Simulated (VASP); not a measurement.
## Ru (space group Fm-3m): computed properties

Level of theory: LDA (Ceperley-Alder, Perdew-Zunger), VASP's LDA PAW potentials (set 64) (plane waves; VASP).

| Item | Result |
|---|---|
| space group | Fm-3m (225) |
| cell | a = b = c = 3.7459 Å, α = β = γ = 90.00° |
| volume per atom | 13.14 Å^3/atom |
| band gap (over mesh and band path) | none (metal, semimetal or under 0.01 eV) |
| band gap with spin-orbit coupling | none (metallic) |
| density | 12.77 g/cm³ |

```cif
data_Ru4
_chemical_formula_sum 'Ru4'
_space_group_name_H-M_alt 'Fm-3m'
_space_group_IT_number 225
_space_group_name_Hall '-F 4 2 3'
_cell_length_a 3.74594
_cell_length_b 3.74594
_cell_length_c 3.74594
_cell_angle_alpha 90.000
_cell_angle_beta 90.000
_cell_angle_gamma 90.000
loop_
_atom_site_label
_atom_site_type_symbol
_atom_site_symmetry_multiplicity
_atom_site_Wyckoff_symbol
_atom_site_fract_x
_atom_site_fract_y
_atom_site_fract_z
_atom_site_occupancy
Ru1 Ru 4 a 0.00000 0.00000 0.00000 1
```
(The calculation used a cell of 1 atom; values per cell refer to that cell.)

The structure comes from a computed database's Ru entry (Fm-3m); how it stands against other phases isn't given here. It was relaxed first. Symmetry was kept, so distortions that lower it aren't found.
